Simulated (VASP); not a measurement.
# Li (Im-3m) in VASP: further runs

Runs on Li. Level: BLYP. Tasks: single point.

All numbers are computed with VASP 6.6.1; they aren't measurements. Logs are shortened: lines on timing, memory, paths and dates and some standing lists are left out, and cuts for length are marked.

### 1 The crystal as given

Symmetry: Im-3m, No. 229, cubic system. Conventional cell: a = 3.422 Å, b = 3.422 Å, c = 3.422 Å, α = 90.00°, β = 90.00°, γ = 90.00°. Li (site symmetry m-3m) is surrounded by 8 Li at 2.96 Å.

### 2 Single point, BLYP

Contents of INCAR:

```
PREC = Accurate
ENCUT = 520
EDIFF = 1E-6
ISMEAR = -1
SIGMA = 0.1
LREAL = F
LASPH = T
NELM = 100
ALGO = Normal
ISIF = 2
LWAVE = F
LCHARG = F
GGA = B5
ALDAX = 1.0
AGGAX = 1.0
AGGAC = 1.0
ALDAC = 0.0
NBANDS = 8
```

Contents of KPOINTS:

```
regular mesh
0
Gamma
  21 21 21
```

Contents of POSCAR:

```
Li
1.0
   -1.7110721882      1.7110721882      1.7110721882
    1.7110721882     -1.7110721882      1.7110721882
    1.7110721882      1.7110721882     -1.7110721882
Li
1
Direct
    0.0000000000      0.0000000000      0.0000000000
```

Potentials or basis: VASP PAW PBE potentials, release 64 (Li_sv).

Command:

```sh
$ cat potpaw_PBE.64/Li_sv/POTCAR > POTCAR
$ mpirun -np 1 vasp_std > vasp.out
```

OUTCAR:

```text
PREC = Accurate
   ENCUT = 520
   EDIFF = 1E-6
   ISMEAR = -1
   LREAL = F
   LASPH = T
   NELM = 100
   ISIF = 2
   GGA = B5

 ion  position               nearest neighbor table
   1  0.000  0.000  0.000-

  LATTYP: Found a body centered cubic cell.
 ALAT       =     3.4221443764

  Lattice vectors:

 A1 = (  -1.7110721882,   1.7110721882,   1.7110721882)
 A2 = (   1.7110721882,  -1.7110721882,   1.7110721882)
 A3 = (   1.7110721882,   1.7110721882,  -1.7110721882)

Analysis of symmetry for initial positions (statically):
=====================================================================
 Subroutine PRICEL returns:
 Original cell was already a primitive cell.

 Routine SETGRP: Setting up the symmetry group for a
 body centered cubic supercell.

 Subroutine GETGRP returns: Found 48 space group operations
 (whereof 48 operations were pure point group operations)
 out of a pool of 48 trial point group operations.

The static configuration has the point symmetry O_h .

Analysis of symmetry for dynamics (positions and initial velocities):
=====================================================================
 Subroutine PRICEL returns:
 Original cell was already a primitive cell.

 Routine SETGRP: Setting up the symmetry group for a
 body centered cubic supercell.

 Subroutine GETGRP returns: Found 48 space group operations
 (whereof 48 operations were pure point group operations)
 out of a pool of 48 trial point group operations.

The dynamic configuration has the point symmetry O_h .

 Subroutine INISYM returns: Found 48 space group operations
 (whereof 48 operations are pure point group operations),
 and found     1 'primitive' translations

----------------------------------------------------------------------------------------

                                     Primitive cell

  volume of cell :      20.0385

  direct lattice vectors                    reciprocal lattice vectors
    -1.711072188  1.711072188  1.711072188     0.000000000  0.292214439  0.292214439
     1.711072188 -1.711072188  1.711072188     0.292214439  0.000000000  0.292214439
     1.711072188  1.711072188 -1.711072188     0.292214439  0.292214439  0.000000000

  length of vectors
     2.963663965  2.963663965  2.963663965     0.413253623  0.413253623  0.413253623

  position of ions in fractional coordinates (direct lattice)
     0.000000000  0.000000000  0.000000000

  ion indices of the primitive-cell ions
   primitive index   ion index
                 1           1

----------------------------------------------------------------------------------------

 KPOINTS: regular mesh

Automatic generation of k-mesh.
 Grid dimensions read from file:
 generate k-points for:   21   21   21

 Generating k-lattice:

  Cartesian coordinates                     Fractional coordinates (reciprocal lattice)
     0.000000000  0.013914973  0.013914973     0.047619048  0.000000000  0.000000000
     0.013914973  0.000000000  0.013914973     0.000000000  0.047619048  0.000000000
     0.013914973  0.013914973  0.000000000     0.000000000  0.000000000  0.047619048

  Length of vectors
     0.019678744  0.019678744  0.019678744

  Shift w.r.t. Gamma in fractional coordinates (k-lattice)
     0.000000000  0.000000000  0.000000000

 Subroutine IBZKPT returns following result:
 ===========================================

 Found    286 irreducible k-points:

 Following reciprocal coordinates:
            Coordinates               Weight
  0.000000  0.000000  0.000000      1.000000
  0.047619  0.000000  0.000000     12.000000
  0.095238  0.000000  0.000000     12.000000
  0.142857  0.000000  0.000000     12.000000
  0.190476  0.000000  0.000000     12.000000
  0.238095  0.000000  0.000000     12.000000
[... 16 lines left out ...]
  0.142857  0.095238 -0.000000     48.000000
  0.190476  0.095238  0.000000     48.000000
 [... further k-points ...]
   k-points           NKPTS =    286   k-points in BZ     NKDIM =    286   number of bands    NBANDS=      8
   number of dos      NEDOS =    301   number of ions     NIONS =      1
   total plane-waves  NPLWV =  13824
   dimension x,y,z NGX =    24 NGY =   24 NGZ =   24
   dimension x,y,z NGXF=    48 NGYF=   48 NGZF=   48
   ions per type =               1
   NGX,Y,Z   is equivalent  to a cutoff of  13.46, 13.46, 13.46 a.u.
   NGXF,Y,Z  is equivalent  to a cutoff of  26.93, 26.93, 26.93 a.u.
 SYSTEM =  unknown system
   PREC   = accura    normal or accurate (medium, high low for compatibility)
   ISTART =      0    job   : 0-new  1-cont  2-samecut
   ICHARG =      2    charge: 1-file 2-atom 10-const
   ISPIN  =      1    spin polarized calculation?
   LNONCOLLINEAR =      F non collinear calculations
   LSORBIT =      F    spin-orbit coupling
   LASPH  =      T    aspherical Exc in radial PAW
   ENCUT  =  520.0 eV  38.22 Ry    6.18 a.u.   5.51  5.51  5.51*2*pi/ulx,y,z
   NELM   =    100;   NELMIN=  2; NELMDL= -5     # of ELM steps
   EDIFF  = 0.1E-05   stopping-criterion for ELM
   LREAL  =      F    real-space projection
   EDIFFG = 0.1E-04   stopping-criterion for IOM
   NSW    =      0    number of steps for IOM
   IBRION =     -1    ionic relax: 0-MD 1-quasi-New 2-CG
   NFREE  =      0    steps in history (QN), initial steepest desc. (CG)
   ISIF   =      2    stress and relaxation
   ISYM   =      2    0-nonsym 1-usesym 2-fastsym
   POTIM  = 0.5000    time-step for ionic-motion
   TEBEG  =    0.0;   TEEND  =   0.0 temperature during run
   PSTRESS=    0.0 pullay stress
   NELECT =       3.0000    total number of electrons
   NUPDOWN=      -1.0000    fix difference up-down
   EMIN   =  10.00;   EMAX   =-10.00  energy-range for DOS
   EFERMI =   0.00;   METHOD = LEGACY
   ISMEAR =    -1;   SIGMA  =   0.10  broadening in eV -4-tet -1-fermi 0-gaus
   EFERMI_NEDOS =   21; number of points for ismear=-14 and -15
   IALGO  =     38    algorithm
   IMIX   =      4    mixing-type and parameters
     AMIX     =   0.40;   BMIX     =  1.00
     AMIX_MAG =   1.60;   BMIX_MAG =  1.00
  volume/ion in A,a.u.               =      20.04       135.23
  Fermi-wavevector in a.u.,A,eV,Ry     =   0.869281  1.642703 10.281238  0.755650
  Thomas-Fermi vector in A             =   1.988081
   LORBIT       =      0    0 simple, 1 ext, 2 COOP (PROOUT), +10 PAW based schemes
   GGA     = B5    functional components
   LHFCALC =     F    Hartree Fock is set to
   AEXX    =    0.0000 exact exchange contribution
   IVDW    =     0    specifies the selected vdW correction
   LEPSILON=     F    determine dielectric tensor
   LRPA    =     F    only Hartree local field effects (RPA)
 non-spin polarized calculation
  energy-cutoff  :      520.00
  volume of cell :       20.04
 maximum number of plane-waves:       556
 NGX is ok and might be reduce to    24
   NGX = 11   NGY = 11   NGZ = 11

 number of electron       3.0000003 magnetization

 Free energy of the ion-electron system (eV)
  ---------------------------------------------------
  ext. energy  EPLUGINS =         0.00000000
  ---------------------------------------------------
  free energy    TOTEN  =        -1.57585906 eV

  energy without entropy =       -1.55965325  energy(sigma->0) =       -1.56775616

 E-fermi :   1.0850     XC(G=0):  -6.6761

 val. band max:        1.0656926741   @ k =   0.2381   0.1905   0.0952
 cond. band min:       1.0964834524   @ k =   0.4286   0.0476   0.0000
 fundamental gap:      0.0307907783
 Fermi energy:         1.0850164260

 k-point     1 :       0.0000    0.0000    0.0000
  band No.  band energies     occupation
      1     -46.1358      2.00000
      2      -2.4744      2.00000
      3      15.4840      0.00000
      4      15.4842      0.00000
      5      15.4842      0.00000
      6      20.6653      0.00000
      7      20.6653      0.00000
      8      20.6653      0.00000

 k-point     2 :       0.0476    0.0000    0.0000
  band No.  band energies     occupation
      1     -46.1354      2.00000
      2      -2.4313      2.00000
      3      15.2201      0.00000
      4      15.2724      0.00000
      5      15.4150      0.00000
      6      19.8260      0.00000
      7      19.9848      0.00000
      8      20.9897      0.00000

 k-point     3 :       0.0952    0.0000    0.0000
  band No.  band energies     occupation
      1     -46.1341      2.00000
      2      -2.3029      2.00000
      3      14.4050      0.00000
      4      14.7569      0.00000
      5      15.2122      0.00000
      6      18.7626      0.00000
      7      19.0121      0.00000
      8      20.5898      0.00000

 k-point     4 :       0.1429    0.0000    0.0000
  band No.  band energies     occupation
      1     -46.1322      2.00000
      2      -2.0886      2.00000
      3      13.1387      0.00000
      4      14.1261      0.00000
      5      14.8975      0.00000
      6      18.1073      0.00000
      7      18.1722      0.00000
      8      20.4065      0.00000

 k-point     5 :       0.1905    0.0000    0.0000
  band No.  band energies     occupation
      1     -46.1297      2.00000
      2      -1.7886      2.00000
      3      11.6656      0.00000
      4      13.4929      0.00000
      5      14.5134      0.00000
      6      17.3055      0.00000
      7      17.9077      0.00000
      8      20.4700      0.00000

 k-point     6 :       0.2381    0.0000    0.0000
  band No.  band energies     occupation
      1     -46.1268      2.00000
      2      -1.4040      2.00000
      3      10.1606      0.00000
      4      12.9117      0.00000
      5      14.1094      0.00000
      6      16.6146      0.00000
      7      17.8269      0.00000
      8      20.7410      0.00000

 k-point     7 :       0.2857    0.0000    0.0000
  band No.  band energies     occupation
      1     -46.1240      2.00000
      2      -0.9372      2.00000
      3       8.7094      0.00000
      4      12.4084      0.00000
      5      13.7274      0.00000
      6      16.0373      0.00000
      7      17.8571      0.00000
      8      21.1796      0.00000

 k-point     8 :       0.3333    0.0000    0.0000
  band No.  band energies     occupation
      1     -46.1213      2.00000
      2      -0.3957      2.00000
      3       7.3572      0.00000
      4      11.9965      0.00000
      5      13.3968      0.00000
      6      15.5748      0.00000
      7      17.9545      0.00000
      8      21.7496      0.00000

 k-point     9 :       0.3810    0.0000    0.0000
  band No.  band energies     occupation
      1     -46.1190      2.00000
      2       0.2013      1.99971
      3       6.1428      0.00000
      4      11.6832      0.00000
      5      13.1366      0.00000
      6      15.2275      0.00000
      7      18.0839      0.00000
      8      22.4083      0.00000

 k-point    10 :       0.4286    0.0000    0.0000
  band No.  band energies     occupation
      1     -46.1174      2.00000
      2       0.7989      1.89179
      3       5.1287      0.00000
      4      11.4724      0.00000
      5      12.9578      0.00000
      6      14.9959      0.00000
      7      18.2017      0.00000
      8      23.0775      0.00000
[... 78 lines left out ...]
 k-point    18 :       0.3333    0.0476    0.0000
  band No.  band energies     occupation
      1     -46.1199      2.00000
      2      -0.0674      1.99998
      3       6.7431      0.00000
      4      11.6422      0.00000
      5      12.8467      0.00000
      6      15.9664      0.00000
      7      18.0683      0.00000
      8      22.0600      0.00000

 k-point    19 :       0.3810    0.0476    0.0000
  band No.  band energies     occupation
      1     -46.1180      2.00000
      2       0.5429      1.99120
      3       5.6159      0.00000
      4      11.3854      0.00000
      5      12.6106      0.00000
      6      15.7010      0.00000
      7      18.2129      0.00000
      8      22.7245      0.00000

 k-point    20 :       0.4286    0.0476    0.0000
  band No.  band energies     occupation
      1     -46.1167      2.00000
      2       1.0965      0.94273
      3       4.7493      0.00000
      4      11.2301      0.00000
      5      12.4663      0.00000
      6      15.5405      0.00000
      7      18.3229      0.00000
      8      23.3495      0.00000

 k-point    21 :       0.4762    0.0476    0.0000
  band No.  band energies     occupation
      1     -46.1163      2.00000
      2       1.3529      0.12845
      3       4.3882      0.00000
      4      11.1781      0.00000
      5      12.4178      0.00000
      6      15.4868      0.00000
      7      18.3646      0.00000
      8      23.6592      0.00000

 k-point    22 :       0.0952    0.0952    0.0000
  band No.  band energies     occupation
      1     -46.1311      2.00000
      2      -1.9599      2.00000
      3      13.0672      0.00000
      4      13.2033      0.00000
      5      14.3757      0.00000
      6      18.0162      0.00000
      7      18.3459      0.00000
      8      20.5179      0.00000

 k-point    23 :       0.1429    0.0952   -0.0000
  band No.  band energies     occupation
      1     -46.1287      2.00000
      2      -1.6595      2.00000
      3      11.6763      0.00000
      4      12.5523      0.00000
      5      13.8739      0.00000
      6      17.8642      0.00000
      7      18.1132      0.00000
      8      20.6355      0.00000

 k-point    24 :       0.1905    0.0952    0.0000
  band No.  band energies     occupation
      1     -46.1260      2.00000
      2      -1.2738      2.00000
      3      10.1924      0.00000
      4      11.9936      0.00000
      5      13.3890      0.00000
      6      17.7383      0.00000
      7      17.9185      0.00000
      8      20.8882      0.00000

 [... further k-points ...]
[... 5 lines left out ...]
  --------------------------------------------------------------------------------------
  -------------------------------------------------------------------------------------
  Total       -0.0091934     -0.0091934     -0.0091934     -0.0000000     -0.0000000      0.0000000
  in kB       -0.7350564     -0.7350564     -0.7350564     -0.0000000     -0.0000000      0.0000000
  external PRESSURE =      -0.7350564 kB  Pullay stress =       0.0000000 kB

 VOLUME and BASIS-vectors are now :
 -----------------------------------------------------------------------------
  energy-cutoff  :      520.00
  volume of cell :       20.04
      direct lattice vectors                 reciprocal lattice vectors
    -1.711072188  1.711072188  1.711072188     0.000000000  0.292214439  0.292214439
     1.711072188 -1.711072188  1.711072188     0.292214439  0.000000000  0.292214439
     1.711072188  1.711072188 -1.711072188     0.292214439  0.292214439  0.000000000

 POSITION                                       TOTAL-FORCE (eV/Angst)
 -----------------------------------------------------------------------------------
      0.00000      0.00000      0.00000        -0.000000     -0.000000     -0.000000
 -----------------------------------------------------------------------------------
    total drift:                               -0.000000     -0.000000      0.000000

  FREE ENERGIE OF THE ION-ELECTRON SYSTEM (eV)
  ---------------------------------------------------
  free  energy   TOTEN  =        -1.5758590616 eV

  energy  without entropy=       -1.5596532525  energy(sigma->0) =       -1.56775616
```

It took 20 s on 1 thread of AMD EPYC 9R14 (Zen 4), shared host; peak memory 0.12 GiB.

What came out:

```
Free energy            : -1.5759 eV
Band gap on the k mesh : none (metal or under the smearing width)
```

Caveat: the cutoff is under 1.25 times the usual one of these potentials, so pressure, stress and relaxed cells hold a basis-set (Pulay) error; the PAW data sets were made with another functional, which shifts forces and pressure a little.

### 3 Single point, BLYP

Contents of INCAR:

```
SYSTEM = Li
PREC = Accurate ; ENCUT = 520
EDIFF = 1E-6 ; ISMEAR = -1
SIGMA = 0.1 ; LREAL = .FALSE.
LASPH = .TRUE. ; NELM = 60
ALGO = Normal ; ISIF = 2
LWAVE = .FALSE. ; LCHARG = .FALSE.
GGA = B5 ; ALDAX = 1.0
AGGAX = 1.0 ; AGGAC = 1.0
ALDAC = 0.0 ; NBANDS = 8
```

Contents of KPOINTS:

```
Automatic mesh
0
G
  21 21 21
  0 0 0
```

POSCAR is that of step 2.

Potentials or basis: VASP PAW PBE potentials, release 64 (Li_sv).

Command:

```sh
$ cat potpaw_PBE.64/Li_sv/POTCAR > POTCAR
$ mpirun -np 1 vasp_std > vasp.out
```

It took 20 s on 1 thread of AMD EPYC 9R14 (Zen 4), shared host; peak memory 0.12 GiB.

It converged, with:

| Quantity | Value |
| --- | --- |
| Free energy | -1.5759 eV |
| Band gap on the k mesh | none (metal or under the smearing width) |

Levels at points of the mesh, in eV from the Fermi level:
```
           k point  band 1  band 2  band 3  band 4
(0.00, 0.00, 0.00)  -47.22   -3.56   14.40   14.40
```

Caveat: the cutoff is under 1.25 times the usual one of these potentials, so pressure, stress and relaxed cells hold a basis-set (Pulay) error; the PAW data sets were made with another functional, which shifts forces and pressure a little.

(Continued in part 2 of 2.)
